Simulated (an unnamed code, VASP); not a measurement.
**Cross-check of AlN between VASP and the unnamed code**

One calculation is typed for both programs; each brings its own data sets. How far apart do they land? The cell is generated by rule, not measured, and may not be a known phase. The structure shown is the end of the unnamed-code relaxation below.

Program: the unnamed code. Level of theory: plane waves, with VASP 6.6.1 beside it; PBEsol. Results are calculated unless marked as measured.

The structure was built from a prototype and need not be the compound's stable phase.

## 1. Set-up

The structure is tetragonal, space group I-4m2 (No. 119). The conventional cell has a = 3.111 Å, b = 3.111 Å, c = 4.353 Å, α = 90.00°, β = 90.00°, γ = 90.00°. Nearest to Al lie 4 N at 1.90 Å. N has 4 Al at 1.90 Å nearest. Farther neighbours and most contacts between anions are not listed.

## 2. The unnamed code: relaxation, PBEsol

The unnamed code runs on its default PAW (the set named soft_2) files.

This run makes the geometry at which the two programs are then compared.

File input.yaml:

```yaml
crystal:
  lattice:
    - [3.111, 0.0, 0.0]
    - [0.0, 3.111, 0.0]
    - [0.0, 0.0, 4.4002671252]
  atoms:
    - { symbol: Al, position: [0.0, 0.0, 0.0] }
    - { symbol: "N", position: [0.5, 0.0, 0.25] }
    - { symbol: Al, position: [0.5, 0.5, 0.5] }
    - { symbol: "N", position: [0.0, 0.5, 0.75] }
kpoints:
  mp_grid: { grid: [8, 8, 6] }
scf:
  occupations: { method: fixed }
  max_iter: 120
hamiltonian:
  xc: pbesol
output: {}
relax:
  f_tol: 0.01
  max_steps: 40
  cell: { fix: [a, b, angles] }
```

Run with:

```bash
> dft run input.yaml --threads 8 --pin off --max-ram 16384MiB --backend cpu --events-out ev --progress --plain --runs-dir out
```

Numbers of over 12 decimals in the logs are rounded to 6 here.

The program printed:

```text
Engine: dft, aarch64-unknown-linux-gnu
Pseudopotentials: kind: paw
Pseudopotential: Al, paw, valence charge 3, recommended cutoff 420 eV (normal), Al.paw
Pseudopotential: N, paw, valence charge 5, recommended cutoff 420 eV (normal), N.paw
Functional definition: PBEsol
  exchange = pbesol_x
  correlation = pbesol_c
Crystal: 4 atoms, lattice volume = 42.587 Å³
Basis set: ecut = 420 eV, 855 PW (Γ), exchange–correlation on 48×48×60 points (8 copies of the dense FFT grid, shifted against one another)
Bands: 12, of which v1, the nominal top of the filled ones, is band 8 counted from 1 (7 counted from 0)
Symmetry: 16 space group operations
Space group: I-4m2 (ITA 119), of the structure as read, at distance tolerance 3.5e-5 Å
k-points: 60 of 384 (time reversal used)
Non-local potential: Al, projectors of the file, l = 0: 2, l = 1: 2, l = 2: 1
Non-local potential: N, projectors of the file, l = 0: 2, l = 1: 2, l = 2: 1
PAW form: soft (Blöchl's): semilocal exchange-correlation on the pseudo side does not see the compensation charge
PAW frozen core: Al, regenerated for the run's functional, and the local potential with it (the file was generated under x = pbe(κ = 0.804, μ = 0.219515), c = pbe(β = 0.066725))
PAW frozen core: N, regenerated for the run's functional, and the local potential with it (the file was generated under x = pbe(κ = 0.804, μ = 0.219515), c = pbe(β = 0.066725))
PAW one-centre angular grid: Al, 110 points (default); XC on 64 Gauss nodes
PAW one-centre angular grid: N, 110 points (default); XC on 64 Gauss nodes
Initial density: superposition of atomic densities (neutral atoms: chi_scale 0, normalization atom), corrected by the library's trained network
Initial wavefunctions: pseudopotential atomic-orbital guess
Functional: x = pbesol(κ = 0.804, μ = 0.123457), c = pbesol(β = 0.046)
SCF iter   1: F=—  HF=-1811.834272 eV  |F-HF|=—  |Δ(HF+E_count)|=         —  Δρ=9.89e-3  dr2=4.48e-2  ethr=1.77e-3  ⟨swp⟩=4.9  Hψ=3992  notcnv=0  defer=88
preconditioner: auto → none  [insulator: Δε(μ)=3.038 eV  Ē_g=12.866 eV  n_scr=6 (ndim 8)  ℏωp=22.8 eV  f_vac=0.000  ε∞_Penn≈4.1]
SCF iter   2: F=—  HF=-1811.823508 eV  |F-HF|=—  |Δ(HF+E_count)|=   1.08e-2  Δρ=4.37e-3  dr2=6.46e-3  ethr=2.80e-4  ⟨swp⟩=2.7  Hψ=1743  notcnv=0  defer=120
SCF iter   3: F=—  HF=-1811.821522 eV  |F-HF|=—  |Δ(HF+E_count)|=   1.99e-3  Δρ=6.07e-4  dr2=9.14e-5  ethr=4.04e-5  ⟨swp⟩=2.1  Hψ=1209  notcnv=0  defer=116
SCF iter   4: F=—  HF=-1811.821474 eV  |F-HF|=—  |Δ(HF+E_count)|=   4.77e-5  Δρ=5.57e-5  dr2=4.63e-7  ethr=5.71e-7  ⟨swp⟩=2.2  Hψ=1201  notcnv=0  defer=35
iter 5 did not close the SCF: its close was put off for the readings that it lacked (scf_convergence_deferred on its scf_iter line)
SCF iter   5: F=-1811.821474 eV  HF=-1811.821474 eV  |F-HF|=6.12e-9  |Δ(HF+E_count)|=   1.95e-7  Δρ=7.34e-6  dr2=8.32e-9  ethr=2.89e-9  ⟨swp⟩=2.0  Hψ=1098  notcnv=0  defer=35
SCF iter   6: F=-1811.821474 eV  HF=-1811.821474 eV  |F-HF|=4.71e-11  |Δ(HF+E_count)|=   6.76e-9  Δρ=5.70e-7  dr2=4.13e-11  ethr=5.20e-11  ⟨swp⟩=1.6  Hψ=2159  notcnv=0
SCF 1 converged in 6 iterations: F = -1811.821474 eV  dr2 = 4.13e-11
  greatest PAW one-centre occupation: 0.785 electrons in one spin orbital (limit 2), on the N atom at site 3 (counted from 0), in its partial waves of l = 0
relax step   1: F+E_penalty+E_count = -1811.82147398 eV  Δ(F+E_penalty+E_count) = +0.000e0 eV  max|allowed force component| = 2.121e-16 eV/Å  Δτ_max = 0.0000 Å  P = -2.946 GPa  Ω = 42.587 Å³  fix = [a, b, alpha, beta, gamma]  reactions: a -2.937, b -2.937 GPa  (6 SCF iters, dr2 threshold 1.00e-7 eV, accepted)
[...]
relax step   3: F+E_penalty+E_count = -1811.82698311 eV  Δ(F+E_penalty+E_count) = -1.471e-3 eV  max|allowed force component| = 7.199e-17 eV/Å  Δτ_max = 0.0000 Å  P = -0.890 GPa  Ω = 42.145 Å³  energy of the carried Pulay correction = +1.423e-3 eV  fix = [a, b, alpha, beta, gamma]  reactions: a -1.335, b -1.335 GPa  (4 SCF iters, dr2 threshold 4.00e-7 eV, accepted)
[...]
relax step   4: F+E_penalty+E_count = -1811.82575357 eV  Δ(F+E_penalty+E_count) = +1.230e-3 eV  max|allowed force component| = 8.327e-17 eV/Å  Δτ_max = 0.0000 Å  P = -0.943 GPa  Ω = 42.145 Å³  fix = [a, b, alpha, beta, gamma]  reactions: a -1.370, b -1.370 GPa  stress off target by 8.98e-2 GPa on what of the cell is left free  SCF on the basis re-selected at this cell (its energy is not comparable with the rows above)  (5 SCF iters)
[...]
relax step   5: F+E_penalty+E_count = -1811.82580063 eV  Δ(F+E_penalty+E_count) = -4.706e-5 eV  max|allowed force component| = 1.787e-16 eV/Å  Δτ_max = 0.0000 Å  P = -0.880 GPa  Ω = 42.132 Å³  energy of the carried Pulay correction = +4.330e-5 eV  fix = [a, b, alpha, beta, gamma]  reactions: a -1.320, b -1.320 GPa  (4 SCF iters, dr2 threshold 2.02e-8 eV, accepted)
[...]
relax step   6: F+E_penalty+E_count = -1811.82576142 eV  Δ(F+E_penalty+E_count) = +3.921e-5 eV  max|allowed force component| = 1.743e-16 eV/Å  Δτ_max = 0.0000 Å  P = -0.881 GPa  Ω = 42.132 Å³  fix = [a, b, alpha, beta, gamma]  reactions: a -1.321, b -1.321 GPa  stress off target by 2.47e-3 GPa on what of the cell is left free  SCF on the basis re-selected at this cell (its energy is not comparable with the rows above)  (5 SCF iters)
basis re-selected at this cell: Δ(F+E_penalty+E_count) = +3.921e-5 eV, ΔP = -0.001 GPa vs the last step (what re-selecting the basis moved, of the pressure what is left beyond the Pulay correction that the steps carried, after the strain that the cell walked since its last selection, with what the two solves' SCF thresholds leave and, on support functions, any second-order correction that the steps lacked; it is no m [...]
SCF converged after 5 iterations
Free energy (F): -1811.825761 eV
Harris-Foulkes:  -1811.825761 eV  (|F-HF|=0.00e0)
Internal energy: -1811.825761 eV  (E = F + TS)
E sigma→0 (E₀):  -1811.825761 eV
Fermi energy:    6.786650 eV
--- Per-component energies (eV) ---
  E_band       = 27.562667
  E_kinetic    = 316.677925
  E_local      = -445.334005  (includes V_loc(G=0)·N_el)
  E_nonlocal   = 111.280841
  E_hartree    = 153.003006
  E_xc         = -201.095658
  E_vxc        = -214.554657  (∫ρ·V_xc dr)
  E_paw        = -1155.417191  (= ΣΔE_a)
  E_vpaw       = -46.513635  (= ΣTr[D̂ρ^β])
  E_aug_tail   = 0.000189  (compensation charges beyond the density's cutoff)
  E_ewald      = -591.035343
  E_core_change = 0.094476  (= ΣΔE_core)
  E_smearing   = -0.000000  (= −TS)
  E_closure    = 0.000000  (closes the sum)
  Σ components = -1811.825761   (vs F -1811.825761, Δ=0.00e0)
--- Forces (eV/Å), atoms counted from 1 ---
  atom   1  Al     0.00000000    -0.00000000     0.00000000
  atom   2  N     -0.00000000     0.00000000    -0.00000000
  atom   3  Al     0.00000000    -0.00000000     0.00000000
  atom   4  N     -0.00000000     0.00000000    -0.00000000
  max |Σ_I F_I| component: 3.16e-16 eV/Å
--- Stress (GPa, compression-positive) ---
       -1.320640       0.000000       0.000000
        0.000000      -1.320640       0.000000
        0.000000       0.000000      -0.002468
  P = ⅓ Tr σ = -0.8812 GPa (-8.812 kbar)
--- Relaxed structure (4 steps of the walk, 4 accepted, 2 SCFs on fresh bases) ---
  F+E_penalty+E_count = -1811.82576142 eV   max|allowed force component| = 1.743e-16 eV/Å   (the final SCF, on the basis selected at the relaxed cell)
  cell:  # Å, volume = 42.1321 Å³
    - [3.111, 0, 0]
    - [0, 3.111, 0]
    - [0, 0, 4.353240]
  atoms:
    - { symbol: Al, position: [0, 0, 0] }
    - { symbol: N, position: [0.5, 0, 0.25] }
    - { symbol: Al, position: [0.5, 0.5, 0.5] }
    - { symbol: N, position: [0, 0.5, 0.75] }
```

Wall time 4 s (8 threads of Arm Neoverse N1, shared host); peak memory 0.38 GiB.

## 3. VASP: single point, PBEsol

The same cell, functional and mesh now go to VASP, with its own data sets.

Lines of VASP's logs that name or quote its potential files are left out.

File INCAR:

```
SYSTEM = AlN
PREC = Accurate
ENCUT = 600
EDIFF = 1E-06
NELM = 120
ISMEAR = 0
SIGMA = 0.01
LREAL = .FALSE.
ALGO = Normal
GGA = PS
NBANDS = 14
LORBIT = 11
LWAVE = .FALSE.
LCHARG = .FALSE.
ISIF = 2
LASPH = .TRUE.
GGA_COMPAT = .FALSE.
EFERMI = MIDGAP
```

File POSCAR:

```
AlN
1.0
    3.1110000000      0.0000000000      0.0000000000
    0.0000000000      3.1110000000      0.0000000000
    0.0000000000      0.0000000000      4.3532397849
Al N
2 2
Direct
    0.0000000000      0.0000000000      0.0000000000
    0.5000000000      0.5000000000      0.5000000000
    0.5000000000      0.0000000000      0.2500000000
    0.0000000000      0.5000000000      0.7500000000
```

File KPOINTS:

```
Automatic mesh
0
Gamma
8 8 6
0 0 0
```

PAW data sets: Al and N (PBE family, release 64).

Run with:

```bash
> mpirun -np 1 vasp_std
```

The program printed:

```text
[banner, memory and clock lines left out]
running    1 mpi-ranks, on    1 nodes
 distrk:  each k-point on    1 cores,    1 groups
 distr:  one band on    1 cores,    1 groups

 POSCAR found type information on POSCAR AlN
 POSCAR found :  2 types and       4 ions
|                                                                             |
|               ----> ADVICE to this user running VASP <----                  |
|                                                                             |
|     You enforced a specific xc type in the INCAR file but a different       |
|     [... a line on the potential file left out ...]
|     I HOPE YOU KNOW WHAT YOU ARE DOING!                                     |
|                                                                             |

 LDA part: xc-table for (Slater+PW92), standard interpolation
 POSCAR, INCAR and KPOINTS ok, starting setup
 FFT: planning ... GRIDC
 FFT: planning ... GRID_SOFT
 FFT: planning ... GRID
 WAVECAR not read
 entering main loop
       N       E                     dE             d eps       ncg     rms          rms(c)
DAV:   1     0.498773651512E+02    0.49877E+02   -0.78552E+03  1696   0.112E+03
DAV:   2    -0.311789570761E+02   -0.81056E+02   -0.73258E+02  2244   0.225E+02
DAV:   3    -0.356128601549E+02   -0.44339E+01   -0.44124E+01  2316   0.557E+01
DAV:   4    -0.356462300975E+02   -0.33370E-01   -0.33366E-01  1860   0.529E+00
DAV:   5    -0.356466486866E+02   -0.41859E-03   -0.41858E-03  2298   0.588E-01    0.116E+01
DAV:   6    -0.312663656219E+02    0.43803E+01   -0.11794E+01  2082   0.267E+01    0.417E+00
DAV:   7    -0.312629430148E+02    0.34226E-02   -0.71443E-01  1824   0.634E+00    0.284E+00
DAV:   8    -0.312293494530E+02    0.33594E-01   -0.83456E-02  2010   0.280E+00    0.561E-01
DAV:   9    -0.312240631778E+02    0.52863E-02   -0.16353E-02  2166   0.100E+00    0.254E-01
DAV:  10    -0.312244135114E+02   -0.35033E-03   -0.18199E-03  1998   0.306E-01    0.164E-01
DAV:  11    -0.312243061633E+02    0.10735E-03   -0.23344E-04  2094   0.119E-01    0.337E-02
DAV:  12    -0.312243052778E+02    0.88548E-06   -0.89317E-06  2154   0.264E-02
   1 F= -.31224305E+02 E0= -.31224305E+02  d E =0.000000E+00
```

OUTCAR, selected parts (step 3):

```text
ion  position               nearest neighbor table
   1  0.000  0.000  0.000-   3 1.90   4 1.90   4 1.90   3 1.90   2 3.09   2 3.09   2 3.09   2 3.09
                             2 3.09   2 3.09   2 3.09   2 3.09
   2  0.500  0.500  0.500-   3 1.90   4 1.90   3 1.90   4 1.90   1 3.09   1 3.09   1 3.09   1 3.09
                             1 3.09   1 3.09   1 3.09   1 3.09
   3  0.500  0.000  0.250-   1 1.90   2 1.90   2 1.90   1 1.90
   4  0.000  0.500  0.750-   1 1.90   2 1.90   1 1.90   2 1.90

  LATTYP: Found a simple tetragonal cell.
 ALAT       =     3.1110000000
 C/A-ratio  =     1.3993056203

 Subroutine GETGRP returns: Found  8 space group operations
 (whereof  8 operations were pure point group operations)

The static configuration has the point symmetry D_2d.

 Found     60 irreducible k-points:

   k-points           NKPTS =     60   k-points in BZ     NKDIM =     60   number of bands    NBANDS=     14

   dimension x,y,z NGX =    28 NGY =   28 NGZ =   36
   dimension x,y,z NGXF=    56 NGYF=   56 NGZF=   72

   ENCUT  =  600.0 eV  44.10 Ry    6.64 a.u.   6.21  6.21  8.69*2*pi/ulx,y,z

   NELECT =      16.0000    total number of electrons

 k-points in reciprocal lattice and weights: Automatic mesh
   0.00000000  0.00000000  0.00000000       0.003
   0.12500000  0.00000000  0.00000000       0.010
   0.25000000  0.00000000  0.00000000       0.010
   0.37500000  0.00000000  0.00000000       0.010
   0.50000000  0.00000000  0.00000000       0.005
   0.12500000  0.12500000  0.00000000       0.010
   0.25000000  0.12500000  0.00000000       0.021
   0.37500000  0.12500000  0.00000000       0.021
   0.50000000  0.12500000  0.00000000       0.010
[...]
0.50000000  0.37500000  0.50000000       0.010
   0.50000000  0.50000000  0.50000000       0.003

 average (electrostatic) potential at core
       1 -71.4730       2 -71.4730       3 -60.1170       4 -60.1170

 E-fermi :   7.3645

 k-point     1 :       0.0000    0.0000    0.0000
  band No.  band energies     occupation
    ...
      4       3.9395      2.00000
      5       3.9395      2.00000
      6       5.7609      2.00000
      7       5.7609      2.00000
      8       5.8040      2.00000
      9       8.9251      0.00000
     10       9.8102      0.00000
     11      14.0824      0.00000
     12      18.1279      0.00000
     13      18.1395      0.00000
    ...

 k-point     2 :       0.1250    0.0000    0.0000
  band No.  band energies     occupation
    ...
      4       3.2570      2.00000
      5       4.0461      2.00000
      6       4.9796      2.00000
      7       5.6315      2.00000
      8       5.7556      2.00000
      9       9.5497      0.00000
     10      10.5046      0.00000
     11      14.6219      0.00000
     12      17.7569      0.00000
     13      18.2518      0.00000
    ...

 k-point     3 :       0.2500    0.0000    0.0000
  band No.  band energies     occupation
    ...
      4       2.1165      2.00000
      5       3.5411      2.00000
      6       4.3441      2.00000
      7       5.1141      2.00000
      8       5.7055      2.00000
      9      10.7440      0.00000
     10      11.7545      0.00000
     11      15.5949      0.00000
     12      17.0932      0.00000
     13      17.6423      0.00000
    ...

  Total       -0.4027014     -0.4027014     -0.0551171      0.0000000      0.0000000      0.0000000
  in kB      -15.3137330    -15.3137330     -2.0959652      0.0000000      0.0000000      0.0000000
  external PRESSURE =     -10.9078104 kB  Pullay stress =       0.0000000 kB

  energy-cutoff  :      600.00
  volume of cell :       42.13
      direct lattice vectors                 reciprocal lattice vectors
     3.111000000  0.000000000  0.000000000     0.321440051  0.000000000  0.000000000
     0.000000000  3.111000000  0.000000000     0.000000000  0.321440051  0.000000000
     0.000000000  0.000000000  4.353239785     0.000000000  0.000000000  0.229713972

 POSITION                                       TOTAL-FORCE (eV/Angst)
 -----------------------------------------------------------------------------------
      0.00000      0.00000      0.00000        -0.000000     -0.000000      0.000000
      1.55550      1.55550      2.17662         0.000000     -0.000000      0.000000
      1.55550      0.00000      1.08831         0.000000      0.000000     -0.000000
      0.00000      1.55550      3.26493        -0.000000      0.000000     -0.000000
 -----------------------------------------------------------------------------------
    total drift:                                0.000000     -0.000000      0.000000

  FREE ENERGIE OF THE ION-ELECTRON SYSTEM (eV)
  ---------------------------------------------------
  free  energy   TOTEN  =       -31.2243052778 eV

  energy  without entropy=      -31.2243052778  energy(sigma->0) =      -31.22430528

 total charge
# of ion       s       p       d       tot
------------------------------------------
    1        0.369   0.442   0.000   0.812
    2        0.369   0.442   0.000   0.812
    3        1.214   2.608   0.000   3.822
    4        1.214   2.608   0.000   3.822
--------------------------------------------------
tot          3.167   6.101   0.000   9.268

[... 3 further parts left out ...]
```

The run ends at a pressure of -1.09 GPa.

## 4. Comparison

Known differences besides the potentials themselves: fixed occupations in the unnamed code, narrow Gaussian smearing in VASP; the cutoff is 420 eV in the unnamed code and 600 eV in VASP; the unnamed code makes its cores anew for this functional, VASP keeps those of its PBE data sets; the unnamed code's pressure holds a Pulay correction, VASP's none. Total energies have different zeros and are not compared.

Compared:

```
              quantity  unnamed  VASP  difference
        pressure (GPa)   -0.88  -1.09       +0.21
gap on the k mesh (eV)   3.130  3.121      +0.009
```

A gap on the mesh is an upper bound, since the band edges may lie between its points.

## 5. What came out

```json
{"difference in gap on the k mesh (single point, PBEsol)": "0.0094 eV"}
```

The difference in gap on the k mesh is 0.0094 eV (single point, PBEsol), within the 0.08 eV picked in this series as the mark of a large difference. Such differences can come from data sets, numerical settings and the points named under the comparisons, not from the functional's error against experiment.

[Lines on the potential files, build, host, timing and source positions are cut from VASP's logs without a mark.]

[Logs are printed without paths, hosts, clocks, repeated set-up lines and the standing remarks that a program may print on its own settings, such as how far it seeks lower states.]

[Hosts, paths, dates, database ids (printed as entryN), source tags and the programs' standing remarks are cut or masked in the printed files.]

[VASP runs that did not converge can be left out without a line of their own.]
